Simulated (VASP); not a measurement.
## BeAs3Br: single point with r2SCAN

BeAs3Br:

```
Br Be As
1.0
     4.04191    0.03939   -0.02660
     0.03939    4.00132    0.05997
    -0.02660    0.05997    4.17125
Br Be As
1 1 3
Direct
  0.49412 0.51449 0.49747
  0.00984 0.00748 0.99459
  0.00012 0.00890 0.49419
  0.49221 0.00203 0.99088
  0.99098 0.51088 0.98571
```

The cell was built by a generator and needn't be a form met in nature.

```yaml
Program: VASP 6.6.1
Task: single point
Functional: r2SCAN
Potentials_or_basis: VASP PAW PBE potentials, release 64 (Br, Be, As)
Cutoff: 520 eV
k_mesh: 5 × 5 × 4, shifted
Occupations: fermi-dirac, width 0.0591 eV
Spin: no spin polarisation
```

The pressure is 50.1 GPa. The largest force is 1.667 eV/Å and the band gap on the k mesh is none (metal or under the smearing width).

Forces in eV/Å, atoms in the order of the input:
```
Br   0.024 -0.183 -0.228
Be  -1.403  0.306  0.102
As  -0.141  0.050 -0.004
As   1.664  0.088  0.043
As  -0.144 -0.260  0.087
```

Stress tensor (GPa, compression positive):
```
52.11  0.72  0.21
 0.72 51.70  1.30
 0.21  1.30 46.60
```

Levels at points of the mesh, in eV from the Fermi level:
```
           k point  band 9  band 10  band 11  band 12  band 13  band 14  band 15  band 16
(0.00, 0.00, 0.12)   -3.85    -3.47    -0.14     0.26     0.59     3.49     3.91     4.22
```

Run time: 2.5 min on 1 thread of Intel(R) Xeon(R) Platinum 8488C (Sapphire Rapids) (shared host), peak memory 0.22 GiB.

Caveat: the k mesh is coarse (spacing up to 0.38 Å⁻¹), so the values aren't converged; the pressure on the cell as given is tens of GPa; the PAW data sets were made with another functional, which shifts forces and pressure a little.
